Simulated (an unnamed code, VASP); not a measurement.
# Cl in two plane-wave programs

Wanted: the spread between two codes on one cell, functional and k mesh. The structure shown is the end of the VASP relaxation below.

Method: plane waves, with VASP 6.6.1 beside it; single point at PBEsol, single point at r2SCAN and single point at LDA, in the unnamed code.

## (1) The starting structure

The cell holds 2 atoms: 2 Cl. Cell: a = 12.000 Å, b = 12.500 Å, c = 13.000 Å, α = 90.0°, β = 90.0°, γ = 90.0°. Vacuum lies along a, b and c.

Structure file:

```xyz
2
Lattice="12.0000 0.0000 0.0000 0.0000 12.5000 0.0000 0.0000 0.0000 13.0000" Properties=species:S:1:pos:R:3
Cl    6.0000    6.2500    5.5099
Cl    6.0000    6.2500    7.4901
```

## (2) VASP: relaxation, PBEsol

This run makes the geometry at which the two programs are then compared.

Lines of VASP's logs that name or quote its potential files are left out.

The input, INCAR:

```
SYSTEM = Cl
PREC = Accurate
ENCUT = 520
EDIFF = 1E-07
NELM = 100
ISMEAR = 0
SIGMA = 0.01
LREAL = .FALSE.
ALGO = Normal
GGA = PS
NBANDS = 13
LORBIT = 11
LWAVE = .FALSE.
LCHARG = .FALSE.
NCORE = 4
IBRION = 2
NSW = 50
ISIF = 2
EDIFFG = -0.005
LASPH = .TRUE.
ISYM = 0
```

The input, POSCAR:

```
Cl
1.0
   12.0000000000      0.0000000000      0.0000000000
    0.0000000000     12.5000000000      0.0000000000
    0.0000000000      0.0000000000     13.0000000000
Cl
2
Direct
    0.5000000000      0.5000000000      0.4234615385
    0.5000000000      0.5000000000      0.5765384615
```

The input, KPOINTS:

```
Automatic mesh
0
Gamma
1 1 1
0 0 0
```

The projector-augmented-wave data sets are Cl (PBE family, release 64).

Started as:

```bash
$ mpirun -np 4 vasp_std
```

Numbers of over 12 decimals in the logs are rounded to 6 here.

The log of the run:

```text
[banner, memory and clock lines left out]
running    4 mpi-ranks, on    1 nodes
 distrk:  each k-point on    4 cores,    1 groups
 distr:  one band on    4 cores,    1 groups

 POSCAR found type information on POSCAR Cl
 POSCAR found :  1 types and       2 ions
|                                                                             |
|               ----> ADVICE to this user running VASP <----                  |
|                                                                             |
|     You enforced a specific xc type in the INCAR file but a different       |
|     [... a line on the potential file left out ...]
|     I HOPE YOU KNOW WHAT YOU ARE DOING!                                     |
|                                                                             |

 LDA part: xc-table for (Slater+PW92), standard interpolation
 POSCAR, INCAR and KPOINTS ok, starting setup
 FFT: planning ... GRIDC
 FFT: planning ... GRID_SOFT
 FFT: planning ... GRID
 WAVECAR not read
 entering main loop
       N       E                     dE             d eps       ncg     rms          rms(c)
DAV:   1     0.741953690459E+02    0.74195E+02   -0.31500E+03    42   0.526E+02
DAV:   2     0.160324010340E+02   -0.58163E+02   -0.56612E+02    39   0.993E+01
DAV:   3    -0.255451515223E+01   -0.18587E+02   -0.18293E+02    44   0.454E+01
DAV:   4    -0.410942733846E+01   -0.15549E+01   -0.15544E+01    26   0.104E+01
DAV:   5    -0.413115048986E+01   -0.21723E-01   -0.21723E-01    44   0.137E+00    0.112E+01
DAV:   6    -0.392138541938E+01    0.20977E+00   -0.14002E-01    26   0.240E+00    0.731E+00
DAV:   7    -0.384442676668E+01    0.76959E-01   -0.32102E-01    36   0.355E+00    0.708E-01
DAV:   8    -0.383972764581E+01    0.46991E-02   -0.35982E-02    26   0.131E+00    0.315E-01
DAV:   9    -0.384032267335E+01   -0.59503E-03   -0.93310E-04    39   0.212E-01    0.694E-02
DAV:  10    -0.384116134668E+01   -0.83867E-03   -0.15943E-04    34   0.805E-02    0.703E-02
DAV:  11    -0.384161115831E+01   -0.44981E-03   -0.78293E-05    34   0.438E-02    0.139E-02
DAV:  12    -0.384232140475E+01   -0.71025E-03   -0.64043E-05    34   0.392E-02    0.184E-02
DAV:  13    -0.384289185770E+01   -0.57045E-03   -0.54615E-05    34   0.331E-02    0.127E-02
DAV:  14    -0.384324727952E+01   -0.35542E-03   -0.25650E-05    34   0.223E-02    0.103E-02
DAV:  15    -0.384333308678E+01   -0.85807E-04   -0.29431E-06    44   0.864E-03    0.207E-03
DAV:  16    -0.384342009672E+01   -0.87010E-04   -0.37871E-06    26   0.873E-03    0.285E-03
DAV:  17    -0.384344330986E+01   -0.23213E-04   -0.89838E-07    34   0.392E-03    0.276E-03
DAV:  18    -0.384345082463E+01   -0.75148E-05   -0.21894E-07    34   0.225E-03    0.128E-03
DAV:  19    -0.384345414006E+01   -0.33154E-05   -0.47086E-08    26   0.123E-03    0.708E-04
DAV:  20    -0.384345520634E+01   -0.10663E-05   -0.75914E-09    44   0.549E-04    0.739E-04
DAV:  21    -0.384345571350E+01   -0.50717E-06    0.25425E-10    28   0.264E-04    0.795E-05
DAV:  22    -0.384345595768E+01   -0.24418E-06    0.78279E-10    28   0.208E-04    0.172E-04
DAV:  23    -0.384345606449E+01   -0.10680E-06    0.22095E-09    18   0.151E-04    0.214E-05
DAV:  24    -0.384345608355E+01   -0.19059E-07    0.34343E-09    28   0.846E-05
   1 F= -.38434561E+01 E0= -.38434561E+01  d E =-.384346E+01
 curvature:   0.00 expect dE= 0.000E+00 dE for cont linesearch  0.000E+00
 trial: gam= 0.00000 g(F)=  0.352E-02 g(S)=  0.000E+00 ort = 0.000E+00 (trialstep = 0.100E+01)
 search vector abs. value=  0.352E-02
 bond charge predicted
       N       E                     dE             d eps       ncg     rms          rms(c)
DAV:   1    -0.384253659870E+01    0.91947E-03   -0.37672E-01    36   0.313E+00    0.951E-01
DAV:   2    -0.384372571991E+01   -0.11891E-02   -0.12399E-02    26   0.806E-01    0.180E-01
DAV:   3    -0.384364048364E+01    0.85236E-04   -0.29610E-04    31   0.111E-01    0.122E-01
DAV:   4    -0.384363471667E+01    0.57670E-05   -0.19722E-04    31   0.809E-02    0.199E-02
DAV:   5    -0.384362646470E+01    0.82520E-05   -0.15325E-04    31   0.633E-02    0.423E-02
DAV:   6    -0.384362491798E+01    0.15467E-05   -0.17722E-05    26   0.254E-02    0.849E-03
DAV:   7    -0.384362714364E+01   -0.22257E-05   -0.11519E-06    39   0.681E-03    0.641E-03
DAV:   8    -0.384363384015E+01   -0.66965E-05   -0.55276E-07    34   0.343E-03    0.322E-03
DAV:   9    -0.384363421071E+01   -0.37056E-06   -0.32379E-08    39   0.931E-04    0.151E-03
DAV:  10    -0.384363952630E+01   -0.53156E-05   -0.31370E-07    34   0.239E-03    0.133E-03
DAV:  11    -0.384364094505E+01   -0.14188E-05   -0.39567E-08    44   0.923E-04    0.508E-04
DAV:  12    -0.384364232552E+01   -0.13805E-05   -0.46781E-08    39   0.935E-04    0.229E-04
DAV:  13    -0.384364334070E+01   -0.10152E-05   -0.18392E-08    39   0.588E-04    0.180E-04
DAV:  14    -0.384364364259E+01   -0.30189E-06   -0.50136E-10    31   0.251E-04    0.114E-04
DAV:  15    -0.384364376253E+01   -0.11994E-06    0.24715E-09    23   0.180E-04    0.261E-05
DAV:  16    -0.384364382040E+01   -0.57870E-07    0.29337E-09    28   0.143E-04
   2 F= -.38436438E+01 E0= -.38436438E+01  d E =-.187737E-03
 trial-energy change:   -0.000188  1 .order   -0.000135   -0.003519    0.003249
 step:   0.5316(harm=  0.5200)  dis= 0.00490  next Energy=    -3.844399 (dE=-0.943E-03)
 bond charge predicted
       N       E                     dE             d eps       ncg     rms          rms(c)
DAV:   1    -0.384416171447E+01   -0.51795E-03   -0.82842E-02    26   0.147E+00    0.440E-01
DAV:   2    -0.384441701655E+01   -0.25530E-03   -0.27041E-03    26   0.377E-01    0.888E-02
DAV:   3    -0.384439718076E+01    0.19836E-04   -0.65013E-05    26   0.519E-02    0.590E-02
DAV:   4    -0.384439548026E+01    0.17005E-05   -0.40780E-05    31   0.371E-02    0.899E-03
DAV:   5    -0.384439443245E+01    0.10478E-05   -0.30282E-05    36   0.282E-02    0.197E-02
DAV:   6    -0.384439392860E+01    0.50384E-06   -0.31915E-06    36   0.110E-02    0.424E-03
DAV:   7    -0.384439437117E+01   -0.44257E-06   -0.21683E-07    26   0.302E-03    0.299E-03
DAV:   8    -0.384439584060E+01   -0.14694E-05   -0.95916E-08    26   0.152E-03    0.139E-03
DAV:   9    -0.384439603284E+01   -0.19224E-06   -0.48408E-09    31   0.466E-04    0.652E-04
DAV:  10    -0.384439800958E+01   -0.19767E-05   -0.80787E-08    26   0.115E-03    0.597E-04
DAV:  11    -0.384439829460E+01   -0.28502E-06   -0.29547E-09    39   0.385E-04    0.211E-04
DAV:  12    -0.384439875371E+01   -0.45912E-06   -0.58929E-09    31   0.407E-04    0.895E-05
DAV:  13    -0.384439909330E+01   -0.33959E-06   -0.54580E-10    31   0.274E-04    0.117E-04
DAV:  14    -0.384439919708E+01   -0.10377E-06    0.25792E-09    23   0.139E-04    0.584E-05
DAV:  15    -0.384439923673E+01   -0.39649E-07    0.34154E-09    23   0.915E-05
   3 F= -.38443992E+01 E0= -.38443992E+01  d E =-.943153E-03
 curvature:  -0.26 expect dE=-0.242E-08 dE for cont linesearch -0.242E-08
 trial: gam= 0.00000 g(F)=  0.932E-08 g(S)=  0.000E+00 ort =-0.573E-05 (trialstep = 0.906E+00)
 search vector abs. value=  0.942E-08
 reached required accuracy - stopping structural energy minimisation
```

OUTCAR, selected parts (step 2):

```text
ion  position               nearest neighbor table
   1  0.500  0.500  0.423-   2 1.99
   2  0.500  0.500  0.577-   1 1.99

 Found      1 irreducible k-points:

   k-points           NKPTS =      1   k-points in BZ     NKDIM =      1   number of bands    NBANDS=     13

   dimension x,y,z NGX =    90 NGY =   96 NGZ =   98
   dimension x,y,z NGXF=   180 NGYF=  192 NGZF=  196

   ENCUT  =  520.0 eV  38.22 Ry    6.18 a.u.  22.31 23.24 24.17*2*pi/ulx,y,z

   NELECT =      14.0000    total number of electrons

 k-points in reciprocal lattice and weights: Automatic mesh
   0.00000000  0.00000000  0.00000000       1.000

 average (electrostatic) potential at core
       1-101.9649       2-101.9649

 E-fermi :  -6.9837

 k-point     1 :       0.0000    0.0000    0.0000
  band No.  band energies     occupation
    ...
      3     -11.8053      2.00000
      4      -9.8080      2.00000
      5      -9.8080      2.00000
      6      -7.0476      2.00000
      7      -7.0476      2.00000
      8      -3.9320      0.00000
      9      -0.2720      0.00000
     10       0.6202      0.00000
     11       0.7156      0.00000
     12       0.7920      0.00000
    ...

  Total       -0.0203957     -0.0213858     -0.0213828     -0.0000000      0.0000000     -0.0000000
  in kB       -0.0167577     -0.0175712     -0.0175688     -0.0000000      0.0000000     -0.0000000
  external PRESSURE =      -0.0172992 kB  Pullay stress =       0.0000000 kB

  energy-cutoff  :      520.00
  volume of cell :     1950.00
      direct lattice vectors                 reciprocal lattice vectors
    12.000000000  0.000000000  0.000000000     0.083333333  0.000000000  0.000000000
     0.000000000 12.500000000  0.000000000     0.000000000  0.080000000  0.000000000
     0.000000000  0.000000000 13.000000000     0.000000000  0.000000000  0.076923077

 POSITION                                       TOTAL-FORCE (eV/Angst)
 -----------------------------------------------------------------------------------
      6.00000      6.25000      5.50990         0.000000      0.000000     -0.000311
      6.00000      6.25000      7.49010        -0.000000     -0.000000      0.000311
 -----------------------------------------------------------------------------------
    total drift:                                0.000000      0.000000      0.000000

  FREE ENERGIE OF THE ION-ELECTRON SYSTEM (eV)
  ---------------------------------------------------
  free  energy   TOTEN  =        -3.8443992367 eV

  energy  without entropy=       -3.8443992367  energy(sigma->0) =       -3.84439924

 reached required accuracy - stopping structural energy minimisation

 total charge
# of ion       s       p       d       tot
------------------------------------------
    1        1.605   3.383   0.000   4.988
    2        1.605   3.383   0.000   4.988
--------------------------------------------------
tot          3.209   6.766   0.000   9.975
```

CONTCAR:

```
Cl
   1.00000000000000
    12.0000000000000000    0.0000000000000000    0.0000000000000000
     0.0000000000000000   12.5000000000000000    0.0000000000000000
     0.0000000000000000    0.0000000000000000   13.0000000000000000
  Cl
     2
Direct
     0.5000000001299859    0.5000000000531989    0.4238382849161177
     0.4999999998700140    0.4999999999468011    0.5761617150838824
```

## (3) the unnamed code: single point, PBEsol

The unnamed code runs on its default PAW (the set named soft_2) files.

The same cell, functional, mesh and smearing now go to the unnamed code, which takes its cutoff from its data sets.

The input, input.yaml:

```yaml
crystal:
  lattice:
    - [12.0, 0.0, 0.0]
    - [0.0, 12.5, 0.0]
    - [0.0, 0.0, 13.0]
  atoms:
    - { symbol: Cl, position: [0.5, 0.5, 0.42383828] }
    - { symbol: Cl, position: [0.5, 0.5, 0.57616172] }
hamiltonian:
  xc: pbesol
  pseudopotentials: { kind: paw }
kpoints:
  mp_grid: { grid: [1, 1, 1] }
scf:
  occupations: { method: gaussian, width: 0.01 }
  n_extra_bands: 4
output:
  forces: true
  eigenvalues: true
```

Started as:

```bash
$ dft run input.yaml --threads 2 --pin off --max-ram 4608MiB --backend cpu --events-out ev --progress --plain --runs-dir out
```

The log of the run:

```text
scf.n_extra_bands = 4 over 7 filled bands (N_el = 14.0): the run solves 11 bands
Engine: dft, x86_64-unknown-linux-gnu
Pseudopotentials: kind: paw
Pseudopotential: Cl, paw, valence charge 7, recommended cutoff 420 eV (normal), Cl.paw
Functional definition: PBEsol
  exchange = pbesol_x
  correlation = pbesol_c
Crystal: 2 atoms, lattice volume = 1950.000 Å³
Basis set: ecut = 420 eV, 38063 PW (Γ), exchange–correlation on 162×180×180 points (8 copies of the dense FFT grid, shifted against one another)
Bands: 11, of which v1, the nominal top of the filled ones, is band 7 counted from 1 (6 counted from 0)
Symmetry: 8 space group operations
Space group: Pmmm (ITA 47), of the structure as read, at distance tolerance 1.2e-4 Å
k-points: 1
Non-local potential: Cl, projectors of the file, l = 0: 2, l = 1: 2, l = 2: 2
PAW form: soft (Blöchl's): semilocal exchange-correlation on the pseudo side does not see the compensation charge
PAW frozen core: Cl, regenerated for the run's functional, and the local potential with it (the file was generated under x = pbe(κ = 0.804, μ = 0.219515), c = pbe(β = 0.066725))
PAW one-centre angular grid: Cl, 110 points (default); XC on 64 Gauss nodes
Initial density: superposition of atomic densities (neutral atoms: chi_scale 0, normalization atom), corrected by the library's trained network
Initial wavefunctions: pseudopotential atomic-orbital guess
Functional: x = pbesol(κ = 0.804, μ = 0.123457), c = pbesol(β = 0.046)
SCF iter   1: F=—  HF=-2121.422321 eV  |F-HF|=—  |Δ(HF+E_count)|=         —  Δρ=3.56e-4  dr2=1.53e-3  ethr=1.77e-3  ⟨swp⟩=8.0  Hψ=85  notcnv=0
preconditioner: auto → Resta (q_TF=auto, 1.198 Å⁻¹)  ε∞=1.1  [insulator: Δε(μ)=3.054 eV  Ē_g=8.333 eV  σ=0.010 eV  W_gap=1.00  n_scr=56 (ndim 8)  ℏωp=2.7 eV  f_vac=0.925  D(μ)=0.00/eV (n_scr^D=0)  ε∞_Penn≈1.1  vacuum switching on, ρ_ref=5.0e-3 e/Å³]
SCF iter   2: F=—  HF=-2121.422668 eV  |F-HF|=—  |Δ(HF+E_count)|=   3.47e-4  Δρ=1.55e-4  dr2=1.53e-4  ethr=1.09e-5  ⟨swp⟩=5.0  Hψ=33  notcnv=0
SCF iter   3: F=—  HF=-2121.423117 eV  |F-HF|=—  |Δ(HF+E_count)|=   4.49e-4  Δρ=4.13e-5  dr2=9.94e-6  ethr=1.09e-6  ⟨swp⟩=5.0  Hψ=25  notcnv=0
SCF iter   4: F=—  HF=-2121.423253 eV  |F-HF|=—  |Δ(HF+E_count)|=   1.36e-4  Δρ=8.13e-6  dr2=1.07e-6  ethr=7.10e-8  ⟨swp⟩=5.0  Hψ=27  notcnv=0
iter 5 did not close the SCF: its close was put off for the readings that it lacked (scf_convergence_deferred on its scf_iter line)
SCF iter   5: F=-2121.423254 eV  HF=-2121.423254 eV  |F-HF|=4.28e-8  |Δ(HF+E_count)|=   1.17e-6  Δρ=2.08e-6  dr2=3.22e-8  ethr=7.63e-9  ⟨swp⟩=4.0  Hψ=22  notcnv=0
SCF iter   6: F=-2121.423254 eV  HF=-2121.423254 eV  |F-HF|=1.76e-10  |Δ(HF+E_count)|=   4.91e-8  Δρ=3.11e-7  dr2=1.80e-9  ethr=2.30e-10  ⟨swp⟩=11.0  Hψ=66  notcnv=0
SCF 1 converged in 6 iterations: F = -2121.423254 eV  dr2 = 1.80e-9
  greatest PAW one-centre occupation: 0.909 electrons in one spin orbital (limit 2), on the Cl atom at site 1 (counted from 0), in its partial waves of l = 0
SCF converged after 6 iterations
Free energy (F): -2121.423254 eV
Harris-Foulkes:  -2121.423254 eV  (|F-HF|=1.76e-10)
Internal energy: -2121.423254 eV  (E = F + TS)
E sigma→0 (E₀):  -2121.423254 eV
Fermi energy:    -5.485451 eV
--- Per-component energies (eV) ---
  E_band       = -175.487638
  E_kinetic    = 319.281637
  E_local      = -1771.320259  (includes V_loc(G=0)·N_el)
  E_nonlocal   = 58.289784
  E_hartree    = 725.836342
  E_xc         = -209.407970
  E_vxc        = -239.207334  (∫ρ·V_xc dr)
  E_paw        = -1283.162474  (= ΣΔE_a)
  E_vpaw       = 5.795236  (= ΣTr[D̂ρ^β])
  E_aug_tail   = 0.000189  (compensation charges beyond the density's cutoff)
  E_ewald      = 38.902632
  E_core_change = 0.156864  (= ΣΔE_core)
  E_smearing   = -0.000000  (= −TS)
  E_closure    = 0.000000  (closes the sum)
  Σ components = -2121.423254   (vs F -2121.423254, Δ=0.00e0)
--- Forces (eV/Å), atoms counted from 1 ---
  atom   1  Cl     0.00000000     0.00000000    -0.17440247
  atom   2  Cl     0.00000000     0.00000000     0.17440247
  max |Σ_I F_I| component: 0.00e0 eV/Å
--- Band table (eV) ---
  k-point 0: bands = [... 3 lower, -9.7770, -9.7770, -7.0154, -7.0154, -3.9555, -0.2469, 0.6508, 0.7386]
```

Elapsed: 2.7 s, on 2 threads of AMD EPYC 7B13 (Zen 3), shared host; peak memory 0.95 GiB; 5.1 s of CPU time.

## (4) Comparison

Known differences besides the PAW data sets themselves: the cutoff is 420 eV in the unnamed code and 520 eV in VASP; the unnamed code makes its cores anew for this functional, VASP keeps those of its PBE data sets. Total energies have different zeros and are not compared.

Both answers:

```
              quantity  unnamed  VASP  difference
gap on the k mesh (eV)   3.060  3.116      -0.056
```

At this near-relaxed geometry the largest component of a force difference is 174 meV/Å.

## (5) Further runs

The difference is large enough to ask for its cause, so further runs change the set-up of one program at a time, as the table lists.

```
                                                           run  r.m.s. force difference (meV/Å)
                                                      as above                              101
cores kept as stored, as VASP does, whose cores stay as stored                              103
                      unnamed's larger PAW set (cutoff 900 eV)                              102
                    norm-conserving potentials (cutoff 789 eV)                               82
```

Wall times of the further runs, in the table's order: the unnamed code 2.6 s, the unnamed code 9.6 s and the unnamed code 6 s, on 2 threads of AMD EPYC 7B13 (Zen 3), shared host.

## (6) VASP: relaxation, r2SCAN

This run makes the geometry at which the two programs are then compared.

INCAR, as its differences from that of step 2:

```diff
@@ -9,3 +9,4 @@
 ALGO = Normal
-GGA = PS
+METAGGA = R2SCAN
+LASPH = .TRUE.
 NBANDS = 13
@@ -19,3 +20,2 @@
 EDIFFG = -0.005
-LASPH = .TRUE.
 ISYM = 0
```

POSCAR is that of step 2.

KPOINTS is that of step 2.

Started as:

```bash
$ mpirun -np 4 vasp_std
```

The log of the run:

```text
[banner, memory and clock lines left out]
running    4 mpi-ranks, on    1 nodes
[...]
[... a notice as in an earlier step ...]

 LDA part: xc-table for (None), standard interpolation
 POSCAR, INCAR and KPOINTS ok, starting setup
[...]
entering main loop
       N       E                     dE             d eps       ncg     rms          rms(c)
DAV:   1     0.626949490391E+02    0.62695E+02   -0.32648E+03    42   0.526E+02
DAV:   2     0.219607747286E+01   -0.60499E+02   -0.57989E+02    44   0.106E+02
DAV:   3    -0.145017839500E+02   -0.16698E+02   -0.16680E+02    36   0.439E+01
DAV:   4    -0.158827665044E+02   -0.13810E+01   -0.13809E+01    26   0.123E+01
[...]
DAV:  21    -0.120909264788E+02   -0.62448E-06   -0.56775E-08    36   0.334E-03    0.496E-05
DAV:  22    -0.120909266182E+02   -0.13939E-06   -0.15402E-08    26   0.191E-03    0.142E-04
DAV:  23    -0.120909266661E+02   -0.47885E-07   -0.70393E-09    26   0.145E-03
   1 F= -.12090927E+02 E0= -.12090927E+02  d E =-.120909E+02
[...]
DAV:  14    -0.120911029788E+02   -0.17934E-06   -0.68322E-09    26   0.140E-03    0.247E-04
DAV:  15    -0.120911030741E+02   -0.95304E-07   -0.19299E-08    26   0.210E-03
   2 F= -.12091103E+02 E0= -.12091103E+02  d E =-.176408E-03
 trial-energy change:   -0.000176  1 .order   -0.000117   -0.003644    0.003409
 step:   0.5292(harm=  0.5166)  dis= 0.00496  next Energy=   -12.091899 (dE=-0.973E-03)
[...]
N       E                     dE             d eps       ncg     rms          rms(c)
DAV:   1    -0.120908625019E+02    0.24048E-03   -0.89415E-02    26   0.157E+00    0.462E-01
DAV:   2    -0.120918798883E+02   -0.10174E-02   -0.31531E-03    26   0.414E-01    0.110E-01
DAV:   3    -0.120918903294E+02   -0.10441E-04   -0.71343E-05    36   0.663E-02    0.635E-02
DAV:   4    -0.120918947396E+02   -0.44102E-05   -0.55099E-05    26   0.443E-02    0.115E-02
[...]
DAV:  11    -0.120918985803E+02   -0.44684E-06   -0.46168E-08    26   0.296E-03    0.487E-04
DAV:  12    -0.120918990715E+02   -0.49116E-06   -0.45751E-08    26   0.266E-03    0.124E-04
DAV:  13    -0.120918991307E+02   -0.59209E-07   -0.46099E-09    36   0.109E-03
   3 F= -.12091899E+02 E0= -.12091899E+02  d E =-.972465E-03
[...]
reached required accuracy - stopping structural energy minimisation
```

OUTCAR, selected parts (step 6):

```text
  Total       -0.0297039     -0.0290054     -0.0282718      0.0000000     -0.0000000      0.0000000
  in kB       -0.0244056     -0.0238317     -0.0232290      0.0000000     -0.0000000      0.0000000
  external PRESSURE =      -0.0238221 kB  Pullay stress =       0.0000000 kB

 POSITION                                       TOTAL-FORCE (eV/Angst)
 -----------------------------------------------------------------------------------
      6.00000      6.25000      5.50996        -0.000000     -0.000000     -0.000648
      6.00000      6.25000      7.49004         0.000000      0.000000      0.000648
 -----------------------------------------------------------------------------------
    total drift:                               -0.000000      0.000000      0.000000

  FREE ENERGIE OF THE ION-ELECTRON SYSTEM (eV)
  ---------------------------------------------------
  free  energy   TOTEN  =       -12.0918991307 eV

  energy  without entropy=      -12.0918991307  energy(sigma->0) =      -12.09189913

[... 3 parts as in an earlier step ...]

[... 1 further part left out ...]
[key lines of the parts left out:]
E-fermi :  -7.2744
```

[end of part 1 of 2]

[Lines on the potential files, build, host, timing and source positions are cut from VASP's logs without a mark.]

[Logs are printed without paths, hosts, clocks, repeated set-up lines and the standing remarks that a program may print on its own settings, such as how far it seeks lower states.]

[Hosts, paths, dates, database ids (printed as entryN), source tags and the programs' standing remarks are cut or masked in the printed files.]
